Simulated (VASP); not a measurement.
# CdSiBi2 (CuAu-ordered zincblende type (invented)) (P-4m2) in VASP: single point with PBEsol

Aim: the single point of CdSiBi2 (CuAu-ordered zincblende type (invented)) with PBEsol.

Everything below comes from runs of VASP 6.6.1. Logs are shortened: lines on timing, memory, paths and dates and some standing lists are left out, and cuts for length are marked.

## (1) The cell of the first run

Symmetry: P-4m2, No. 115, tetragonal system. Conventional cell: a = 4.548 Å, b = 4.548 Å, c = 6.432 Å, α = 90.00°, β = 90.00°, γ = 90.00°. Within 3.7 Å of Cd (site symmetry -4m2) lie 4 Bi at 2.79 Å. Si (site symmetry -4m2) has 4 Bi at 2.79 Å within 3.7 Å. Within 3.7 Å of Bi (site symmetry 2mm) lie 2 Cd at 2.79 Å and 2 Si at 2.79 Å.

## (2) Single point, PBEsol

INCAR

```
SYSTEM = CdSiBi2
ALGO = Fast ; EDIFF = 1E-7
ENCUT = 520 ; GGA = PS
ISIF = 2 ; ISMEAR = 0
LASPH = .True. ; LCHARG = .False.
LREAL = .False. ; LWAVE = .False.
NBANDS = 31 ; NELM = 80
PREC = Accurate ; SIGMA = 0.1
```

KPOINTS

```
k-points
0
Gamma
  4 4 4
  0 0 0
```

POSCAR

```
CdSiBi2
1.0
    4.5478900000      0.0000000000      0.0000000000
    0.0000000000      4.5478900000      0.0000000000
    0.0000000000      0.0000000000      6.4316800000
Cd Si Bi
1 1 2
Direct
    0.0000000000      0.0000000000      0.0000000000
    0.5000000000      0.5000000000      0.5000000000
    0.0000000000      0.5000000000      0.2500000000
    0.5000000000      0.0000000000      0.7500000000
```

Potentials or basis: VASP PAW PBE potentials, release 64 (Cd, Si, Bi_d).

The run is started by

```
$ cat potpaw_PBE.64/Cd/POTCAR potpaw_PBE.64/Si/POTCAR potpaw_PBE.64/Bi_d/POTCAR > POTCAR
$ mpirun -np 1 vasp_std > vasp.out
```

OUTCAR:

```text
SYSTEM = CdSiBi2
   EDIFF = 1E-7
   ENCUT = 520
   GGA = PS
   ISIF = 2
   ISMEAR = 0
   LASPH = .True.
   LREAL = .False.
   NELM = 80
   PREC = Accurate

 ion  position               nearest neighbor table
   1  0.000  0.000  0.000-   3 2.79   4 2.79   3 2.79   4 2.79
   2  0.500  0.500  0.500-   3 2.79   4 2.79   4 2.79   3 2.79
   3  0.000  0.500  0.250-   1 2.79   2 2.79   1 2.79   2 2.79
   4  0.500  0.000  0.750-   1 2.79   2 2.79   2 2.79   1 2.79

  LATTYP: Found a simple tetragonal cell.
 ALAT       =     4.5478900000
 C/A-ratio  =     1.4142118653

  Lattice vectors:

 A1 = (   4.5478900000,   0.0000000000,   0.0000000000)
 A2 = (   0.0000000000,   4.5478900000,   0.0000000000)
 A3 = (   0.0000000000,   0.0000000000,   6.4316800000)

Analysis of symmetry for initial positions (statically):
=====================================================================
 Subroutine PRICEL returns:
 Original cell was already a primitive cell.

 Routine SETGRP: Setting up the symmetry group for a
 simple tetragonal supercell.

 Subroutine GETGRP returns: Found  8 space group operations
 (whereof  8 operations were pure point group operations)
 out of a pool of 16 trial point group operations.

The static configuration has the point symmetry D_2d.

Analysis of symmetry for dynamics (positions and initial velocities):
=====================================================================
 Subroutine PRICEL returns:
 Original cell was already a primitive cell.

 Routine SETGRP: Setting up the symmetry group for a
 simple tetragonal supercell.

 Subroutine GETGRP returns: Found  8 space group operations
 (whereof  8 operations were pure point group operations)
 out of a pool of 16 trial point group operations.

The dynamic configuration has the point symmetry D_2d.

 Subroutine INISYM returns: Found  8 space group operations
 (whereof  8 operations are pure point group operations),
 and found     1 'primitive' translations

----------------------------------------------------------------------------------------

                                     Primitive cell

  volume of cell :     133.0284

  direct lattice vectors                    reciprocal lattice vectors
     4.547890000  0.000000000  0.000000000     0.219882187  0.000000000  0.000000000
     0.000000000  4.547890000  0.000000000     0.000000000  0.219882187  0.000000000
     0.000000000  0.000000000  6.431680000     0.000000000  0.000000000  0.155480372

  length of vectors
     4.547890000  4.547890000  6.431680000     0.219882187  0.219882187  0.155480372

  position of ions in fractional coordinates (direct lattice)
     0.000000000  0.000000000  0.000000000
     0.500000000  0.500000000  0.500000000
     0.000000000  0.500000000  0.250000000
     0.500000000  0.000000000  0.750000000

  ion indices of the primitive-cell ions
   primitive index   ion index
                 1           1
                 2           2
                 3           3
                 4           4

----------------------------------------------------------------------------------------

 KPOINTS: k-points

Automatic generation of k-mesh.
 Grid dimensions read from file:
 generate k-points for:    4    4    4

 Generating k-lattice:

  Cartesian coordinates                     Fractional coordinates (reciprocal lattice)
     0.054970547  0.000000000  0.000000000     0.250000000  0.000000000  0.000000000
     0.000000000  0.054970547  0.000000000     0.000000000  0.250000000  0.000000000
     0.000000000  0.000000000  0.038870093     0.000000000  0.000000000  0.250000000

  Length of vectors
     0.054970547  0.054970547  0.038870093

  Shift w.r.t. Gamma in fractional coordinates (k-lattice)
     0.000000000  0.000000000  0.000000000

 Subroutine IBZKPT returns following result:
 ===========================================

 Found     18 irreducible k-points:

 Following reciprocal coordinates:
            Coordinates               Weight
  0.000000  0.000000  0.000000      1.000000
  0.250000  0.000000  0.000000      4.000000
  0.500000  0.000000  0.000000      2.000000
  0.250000  0.250000  0.000000      4.000000
  0.500000  0.250000  0.000000      4.000000
  0.500000  0.500000  0.000000      1.000000
[... 10 lines left out ...]
  0.500000  0.250000  0.500000      4.000000
  0.500000  0.500000  0.500000      1.000000
   k-points           NKPTS =     18   k-points in BZ     NKDIM =     18   number of bands    NBANDS=     31
   number of dos      NEDOS =    301   number of ions     NIONS =      4
   total plane-waves  NPLWV =  62208
   dimension x,y,z NGX =    36 NGY =   36 NGZ =   48
   dimension x,y,z NGXF=    72 NGYF=   72 NGZF=   96
   ions per type =               1   1   2
   NGX,Y,Z   is equivalent  to a cutoff of  13.16, 13.16, 12.41 a.u.
   NGXF,Y,Z  is equivalent  to a cutoff of  26.32, 26.32, 24.81 a.u.
 SYSTEM =  CdSiBi2
   PREC   = accura    normal or accurate (medium, high low for compatibility)
   ISTART =      0    job   : 0-new  1-cont  2-samecut
   ICHARG =      2    charge: 1-file 2-atom 10-const
   ISPIN  =      1    spin polarized calculation?
   LNONCOLLINEAR =      F non collinear calculations
   LSORBIT =      F    spin-orbit coupling
   LASPH  =      T    aspherical Exc in radial PAW
   ENCUT  =  520.0 eV  38.22 Ry    6.18 a.u.   8.46  8.46 11.96*2*pi/ulx,y,z
   NELM   =     80;   NELMIN=  2; NELMDL= -5     # of ELM steps
   EDIFF  = 0.1E-06   stopping-criterion for ELM
   LREAL  =      F    real-space projection
   EDIFFG = 0.1E-05   stopping-criterion for IOM
   NSW    =      0    number of steps for IOM
   IBRION =     -1    ionic relax: 0-MD 1-quasi-New 2-CG
   NFREE  =      0    steps in history (QN), initial steepest desc. (CG)
   ISIF   =      2    stress and relaxation
   ISYM   =      2    0-nonsym 1-usesym 2-fastsym
   POTIM  = 0.5000    time-step for ionic-motion
   TEBEG  =    0.0;   TEEND  =   0.0 temperature during run
   PSTRESS=    0.0 pullay stress
   NELECT =      46.0000    total number of electrons
   NUPDOWN=      -1.0000    fix difference up-down
   EMIN   =  10.00;   EMAX   =-10.00  energy-range for DOS
   EFERMI =   0.00;   METHOD = LEGACY
   ISMEAR =     0;   SIGMA  =   0.10  broadening in eV -4-tet -1-fermi 0-gaus
   EFERMI_NEDOS =   21; number of points for ismear=-14 and -15
   IALGO  =     68    algorithm
   IMIX   =      4    mixing-type and parameters
     AMIX     =   0.40;   BMIX     =  1.00
     AMIX_MAG =   1.60;   BMIX_MAG =  1.00
  volume/ion in A,a.u.               =      33.26       224.43
  Fermi-wavevector in a.u.,A,eV,Ry     =   1.149069  2.171425 17.964573  1.320359
  Thomas-Fermi vector in A             =   2.285740
   LORBIT       =      0    0 simple, 1 ext, 2 COOP (PROOUT), +10 PAW based schemes
   GGA     = PS    functional components
   LHFCALC =     F    Hartree Fock is set to
   AEXX    =    0.0000 exact exchange contribution
   IVDW    =     0    specifies the selected vdW correction
   LEPSILON=     F    determine dielectric tensor
   LRPA    =     F    only Hartree local field effects (RPA)
 non-spin polarized calculation
 RMM-DIIS sequential band-by-band and
 Gauss-broadening in eV      SIGMA  =   0.10
  energy-cutoff  :      520.00
  volume of cell :      133.03
 maximum number of plane-waves:      3624
 NGX is ok and might be reduce to    36
   NGX = 17   NGY = 17   NGZ = 23

 number of electron      46.0000019 magnetization

 Free energy of the ion-electron system (eV)
  ---------------------------------------------------
  ext. energy  EPLUGINS =         0.00000000
  ---------------------------------------------------
  free energy    TOTEN  =       -14.20987782 eV

  energy without entropy =      -14.19809553  energy(sigma->0) =      -14.20398667

 E-fermi :   3.8341     XC(G=0):  -9.0041

 val. band max:        3.8221883656   @ k =   0.2500   0.0000   0.2500
 cond. band min:       3.8645778863   @ k =   0.0000   0.0000   0.0000
 fundamental gap:      0.0423895207
 Fermi energy:         3.8341018463

 k-point     1 :       0.0000    0.0000    0.0000
  band No.  band energies     occupation
      1     -18.6189      2.00000
      2     -18.6183      2.00000
      3     -18.6180      2.00000
      4     -18.6180      2.00000
      5     -18.5697      2.00000
      6     -18.5697      2.00000
[... 23 lines left out ...]
     30       9.1247      0.00000
     31      11.7295      0.00000

 k-point     2 :       0.2500    0.0000    0.0000
  band No.  band energies     occupation
      1     -18.6208      2.00000
      2     -18.6177      2.00000
      3     -18.6172      2.00000
      4     -18.6122      2.00000
      5     -18.5718      2.00000
      6     -18.5700      2.00000
[... 23 lines left out ...]
     30      10.1016      0.00000
     31      10.2676      0.00000

 k-point     3 :       0.5000    0.0000    0.0000
  band No.  band energies     occupation
      1     -18.6226      2.00000
      2     -18.6174      2.00000
      3     -18.6161      2.00000
      4     -18.6065      2.00000
      5     -18.5740      2.00000
      6     -18.5703      2.00000
[... 23 lines left out ...]
     30       9.4627      0.00000
     31       9.6984      0.00000

 k-point     4 :       0.2500    0.2500    0.0000
  band No.  band energies     occupation
      1     -18.6267      2.00000
      2     -18.6139      2.00000
      3     -18.6113      2.00000
      4     -18.6112      2.00000
      5     -18.5759      2.00000
      6     -18.5680      2.00000
[... 431 lines left out ...]
     30       9.3643      0.00000
     31       9.4281      0.00000

 k-point    17 :       0.5000    0.2500    0.5000
  band No.  band energies     occupation
      1     -18.6247      2.00000
      2     -18.6183      2.00000
      3     -18.6103      2.00000
      4     -18.6057      2.00000
      5     -18.5738      2.00000
      6     -18.5722      2.00000
[... 23 lines left out ...]
     30       9.8163      0.00000
     31      10.4398      0.00000

 k-point    18 :       0.5000    0.5000    0.5000
  band No.  band energies     occupation
      1     -18.6265      2.00000
      2     -18.6182      2.00000
      3     -18.6046      2.00000
      4     -18.6046      2.00000
      5     -18.5740      2.00000
      6     -18.5733      2.00000
[... 23 lines left out ...]
     30       9.0778      0.00000
     31       9.3183      0.00000

------------------------ aborting loop because EDIFF is reached ----------------------------------------

  FORCE on cell =-STRESS in cart. coord.  units (eV):
  Direction    XX          YY          ZZ          XY          YZ          ZX
  --------------------------------------------------------------------------------------
  -------------------------------------------------------------------------------------
  Total        0.3246714      0.3246714     -0.0084366      0.0000000      0.0000000     -0.0000000
  in kB        3.9103025      3.9103025     -0.1016100      0.0000000      0.0000000     -0.0000000
  external PRESSURE =       2.5729983 kB  Pullay stress =       0.0000000 kB

 VOLUME and BASIS-vectors are now :
 -----------------------------------------------------------------------------
  energy-cutoff  :      520.00
  volume of cell :      133.03
      direct lattice vectors                 reciprocal lattice vectors
     4.547890000  0.000000000  0.000000000     0.219882187  0.000000000  0.000000000
     0.000000000  4.547890000  0.000000000     0.000000000  0.219882187  0.000000000
     0.000000000  0.000000000  6.431680000     0.000000000  0.000000000  0.155480372

 POSITION                                       TOTAL-FORCE (eV/Angst)
 -----------------------------------------------------------------------------------
      0.00000      0.00000      0.00000         0.000000     -0.000000      0.000000
      2.27394      2.27394      3.21584        -0.000000      0.000000      0.000000
      0.00000      2.27394      1.60792         0.000000     -0.000000      0.759624
      2.27394      0.00000      4.82376         0.000000     -0.000000     -0.759624
 -----------------------------------------------------------------------------------
    total drift:                                0.000000      0.000000     -0.000000

  FREE ENERGIE OF THE ION-ELECTRON SYSTEM (eV)
  ---------------------------------------------------
  free  energy   TOTEN  =       -14.2098778152 eV

  energy  without entropy=      -14.1980955277  energy(sigma->0) =      -14.20398667
```

Wall time 59 s (1 thread of Intel Xeon Platinum 8488C (Sapphire Rapids), shared host); peak memory 0.27 GiB.

Results:

| Item | Value |
| --- | --- |
| Free energy | -14.2099 eV |
| Pressure | 0.3 GPa |
| Largest force | 0.760 eV/Å |
| Band gap on the k mesh | zero (band 23 reaches 4.27 eV, above the bottom of band 24 at 3.76 eV) |

Forces in eV/Å, atoms in the order of the input:
```
Cd   0.000  0.000  0.000
Si   0.000  0.000  0.000
Bi   0.000  0.000  0.760
Bi   0.000  0.000 -0.760
```

Stress tensor (GPa, compression positive):
```
 0.39  0.00  0.00
 0.00  0.39  0.00
 0.00  0.00 -0.01
```

Levels at points of the mesh, in eV from the Fermi level:
```csv
k point,band 19,band 20,band 21,band 22,band 23,band 24,band 25,band 26,band 27,band 28
"(0.00, 0.00, 0.00)",-2.47,-2.47,-1.32,0.03,0.44,0.44,0.72,1.76,2.61,2.61
"(0.50, 0.00, 0.00)",-3.97,-2.92,-2.73,-1.77,-0.17,0.61,3.25,3.29,3.65,4.02
"(0.50, 0.50, 0.00)",-4.59,-2.97,-2.31,-2.31,-1.42,0.70,1.11,1.11,2.12,6.23
"(0.00, 0.00, 0.50)",-3.17,-2.05,-2.05,-0.72,-0.72,0.51,1.00,3.05,3.32,4.34
"(0.50, 0.00, 0.50)",-4.89,-1.74,-1.46,-0.66,-0.60,-0.08,1.11,2.95,3.08,4.17
"(0.50, 0.50, 0.50)",-4.31,-3.35,-2.76,-2.76,-2.38,2.55,3.18,3.18,3.91,4.52
```

Caveat: the PAW data sets were made with another functional, which shifts forces and pressure a little; spin-orbit coupling is left out, which moves the levels of the heavy elements.
